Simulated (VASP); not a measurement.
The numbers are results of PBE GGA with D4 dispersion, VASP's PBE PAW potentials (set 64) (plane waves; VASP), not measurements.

VASP ran on this input.

POSCAR:
```
Mg3Sb2
4.5442430
  0.4999999465  -0.8660253457   0.0000000000
  0.4999999465   0.8660253457   0.0000000000
  0.0000000000   0.0000000000   1.5745574165
Mg Sb
3 2
Cart
  0.4999999465  -0.8660253457   1.5745574165
  0.4999999465   0.2886756926   0.9964376167
  0.4999999465  -0.2886756926   0.5781197997
  0.4999999465   0.2886756926   0.3521298291
  0.4999999465  -0.2886756926   1.2224275873
```

**INCAR**
```
SYSTEM = Mg3Sb2
PREC = Accurate
ENCUT = 520
EDIFF = 1E-7
NELM = 100
ALGO = Normal
LREAL = .FALSE.
LASPH = .TRUE.
ISMEAR = 0
SIGMA = 0.05
GGA = PE
IVDW = 13
LMAXMIX = 4
LWAVE = .FALSE.
LCHARG = .FALSE.
LORBIT = 11
ICHARG = 11
```

### KPOINTS
```
k-points along high-symmetry lines
10
Line-mode
Reciprocal
  0.000000   0.000000   0.000000 ! GAMMA
  0.500000  -0.000000   0.000000 ! M

  0.500000  -0.000000   0.000000 ! M
  0.333333   0.333333   0.000000 ! K

  0.333333   0.333333   0.000000 ! K
  0.000000   0.000000   0.000000 ! GAMMA

  0.000000   0.000000   0.000000 ! GAMMA
  0.000000   0.000000   0.500000 ! A

  0.000000   0.000000   0.500000 ! A
  0.500000  -0.000000   0.500000 ! L

  0.500000  -0.000000   0.500000 ! L
  0.333333   0.333333   0.500000 ! H

  0.333333   0.333333   0.500000 ! H
  0.000000   0.000000   0.500000 ! A

  0.500000  -0.000000   0.500000 ! L
  0.500000  -0.000000   0.000000 ! M

  0.333333   0.333333   0.500000 ! H
  0.333333   0.333333   0.000000 ! K
```

POTCAR, in this order: Mg Sb (PBE.64 set). Program: vasp_std. Read from the step before: CHGCAR.

Output of the run:

OUTCAR:
```
 ion  position               nearest neighbor table
   1  0.000  0.000  0.000-   4 3.07   5 3.07   5 3.07   4 3.07   5 3.07   4 3.07
   2  0.333  0.667  0.633-   5 2.82   5 2.82   5 2.82   4 2.93   3 3.24   3 3.24   3 3.24
   3  0.667  0.333  0.367-   4 2.82   4 2.82   4 2.82   5 2.93   2 3.24   2 3.24   2 3.24
   4  0.333  0.667  0.224-   3 2.82   3 2.82   3 2.82   2 2.93   1 3.07   1 3.07   1 3.07
   5  0.667  0.333  0.776-   2 2.82   2 2.82   2 2.82   3 2.93   1 3.07   1 3.07   1 3.07
  LATTYP: Found a hexagonal cell.
 ALAT       =     4.5442426497
 C/A-ratio  =     1.5745575378
 Subroutine PRICEL returns:
 Original cell was already a primitive cell.
 Subroutine GETGRP returns: Found 12 space group operations
The static configuration has the point symmetry D_3d.
The dynamic configuration has the point symmetry D_3d.
 Subroutine INISYM returns: Found 12 space group operations
   k-points           NKPTS =     90   k-points in BZ     NKDIM =     90   number of bands    NBANDS=     12
   number of dos      NEDOS =    301   number of ions     NIONS =      5
   total plane-waves  NPLWV =  69984
   dimension x,y,z NGX =    36 NGY =   36 NGZ =   54
   dimension x,y,z NGXF=    72 NGYF=   72 NGZF=  108
   ions per type =               3   2
   PREC   = accura    normal or accurate (medium, high low for compatibility)
   ISTART =      0    job   : 0-new  1-cont  2-samecut
   ICHARG =     11    charge: 1-file 2-atom 10-const
   ISPIN  =      1    spin polarized calculation?
   LNONCOLLINEAR =      F non collinear calculations
   LSORBIT =      F    spin-orbit coupling
   INIWAV =      1    electr: 0-lowe 1-rand  2-diag
   ENCUT  =  520.0 eV  38.22 Ry    6.18 a.u.   8.45  8.45 13.30*2*pi/ulx,y,z
   NELM   =    100;   NELMIN=  2; NELMDL= -5     # of ELM steps
   EDIFF  = 0.1E-06   stopping-criterion for ELM
   LREAL  =      F    real-space projection
   NLSPLINE    = F    spline interpolate recip. space projectors
   LMAXMIX     =    4 max onsite mixed and CHGCAR
   VOSKOWN=      0    Vosko Wilk Nusair interpolation
   EDIFFG = 0.1E-05   stopping-criterion for IOM
   NSW    =      0    number of steps for IOM
   NBLOCK =      1;   KBLOCK =      1    inner block; outer block
   IBRION =     -1    ionic relax: 0-MD 1-quasi-New 2-CG
   NFREE  =      0    steps in history (QN), initial steepest desc. (CG)
   ISIF   =      2    stress and relaxation
   ISYM   =      2    0-nonsym 1-usesym 2-fastsym
   TEIN   =    0.0    initial temperature
   TEBEG  =    0.0;   TEEND  =   0.0 temperature during run
   SMASS  =  -3.00    Nose mass-parameter (am)
   PSTRESS=    0.0 pullay stress
   NELECT =      16.0000    total number of electrons
   EFERMI =   0.00;   METHOD = LEGACY
   ISMEAR =     0;   SIGMA  =   0.05  broadening in eV -4-tet -1-fermi 0-gaus
   IALGO  =     38    algorithm
   LDIAG  =      T    sub-space diagonalisation (order eigenvalues)
   IMIX   =      4    mixing-type and parameters
     AMIX     =   0.40;   BMIX     =  1.00
     AMIX_MAG =   1.60;   BMIX_MAG =  1.00
     AMIN     =   0.10
   GGA     = PE    functional components
   VOSKOWN =     0    Vosko Wilk Nusair interpolation
   LHFCALC =     F    Hartree Fock is set to
   LHFONE  =     F    Hartree Fock one center treatment
   AEXX    =    0.0000 exact exchange contribution
   IVDW    =    13    specifies the selected vdW correction
   LEPSILON=     F    determine dielectric tensor
   LRPA    =     F    only Hartree local field effects (RPA)
  energy-cutoff  :      520.00
  volume of cell :      127.96
      direct lattice vectors                 reciprocal lattice vectors
     2.272121257 -3.935429615  0.000000000     0.220058678 -0.127050932  0.000000000
     2.272121257  3.935429615  0.000000000     0.220058678  0.127050932  0.000000000
     0.000000000  0.000000000  7.155171518     0.000000000  0.000000000  0.139759054
 k-point     1 :   0.0000 0.0000 0.0000  plane waves:    3453
 k-point     2 :   0.0556 0.0000 0.0000  plane waves:    3475
 k-point     3 :   0.1111 0.0000 0.0000  plane waves:    3469
 k-point     4 :   0.1667 0.0000 0.0000  plane waves:    3451
 k-point     5 :   0.2222 0.0000 0.0000  plane waves:    3459
 k-point     6 :   0.2778 0.0000 0.0000  plane waves:    3453
...
```

OSZICAR:
```
       N       E                     dE             d eps       ncg     rms          rms(c)
DAV:   1     0.497870038443E+02    0.49787E+02   -0.52354E+03  2160   0.101E+03
DAV:   2    -0.935274021948E+01   -0.59140E+02   -0.54795E+02  2536   0.140E+02
DAV:   3    -0.134828439975E+02   -0.41301E+01   -0.37066E+01  2884   0.363E+01
DAV:   4    -0.135810587572E+02   -0.98215E-01   -0.97748E-01  2484   0.536E+00
DAV:   5    -0.135823931043E+02   -0.13343E-02   -0.13342E-02  2572   0.812E-01
DAV:   6    -0.135824251342E+02   -0.32030E-04   -0.32028E-04  2564   0.115E-01
DAV:   7    -0.135824262101E+02   -0.10759E-05   -0.10757E-05  2580   0.204E-02
DAV:   8    -0.135824262539E+02   -0.43764E-07   -0.43344E-07  2436   0.364E-03
   1 F= -.15037255E+02 E0= -.15037223E+02  d E =-.649378E-04
```

File OUTCAR:
```
 val. band max:        4.7292251237   @ k =   0.0000   0.0000   0.0000

 cond. band min:       4.9169421076   @ k =   0.3333   0.3333   0.0000



 k-point     1 :       0.0000    0.0000    0.0000
  band No.  band energies     occupation
      1      -5.7588      2.00000
      2      -4.4291      2.00000
      3      -0.3506      2.00000
      4       3.5325      2.00000
      5       3.5325      2.00000
      6       4.2657      2.00000
      7       4.2657      2.00000
      8       4.7292      1.99105
      9       5.8978      0.00000
     10       5.8992      0.00000
     11       7.7074      0.00000
     12       7.7074      0.00000

 k-point     2 :       0.0556    0.0000    0.0000
  band No.  band energies     occupation
      1      -5.7366      2.00000
      2      -4.4159      2.00000
      3      -0.3234      2.00000
      4       3.2848      2.00000
      5       3.4593      2.00000
      6       4.0236      2.00000
      7       4.2762      2.00000
      8       4.6988      1.99949
      9       6.1082      0.00000
     10       6.1591      0.00000
     11       7.5217      0.00000
     12       7.7550      0.00000

 k-point     3 :       0.1111    0.0000    0.0000
  band No.  band energies     occupation
      1      -5.6708      2.00000
      2      -4.3777      2.00000
      3      -0.2424      2.00000
      4       2.7379      2.00000
      5       3.2831      2.00000
      6       3.5267      2.00000
      7       4.2741      2.00000
      8       4.6016      2.00000
      9       6.4582      0.00000
     10       6.6180      0.00000
     11       7.3178      0.00000
     12       7.8927      0.00000

 k-point     4 :       0.1667    0.0000    0.0000
  band No.  band energies     occupation
      1      -5.5635      2.00000
      2      -4.3194      2.00000
      3      -0.1087      2.00000
      4       2.1146      2.00000
      5       2.9756      2.00000
      6       3.0684      2.00000
      7       4.2255      2.00000
...
```

The density is held fixed in this step, so its total energy and stress have no physical meaning. Unless said otherwise, spin-orbit coupling is left out, though it shifts the bands of the heavy elements here.

The compound is Mg3Sb2 in the a-la2o3 structure. It was relaxed first.
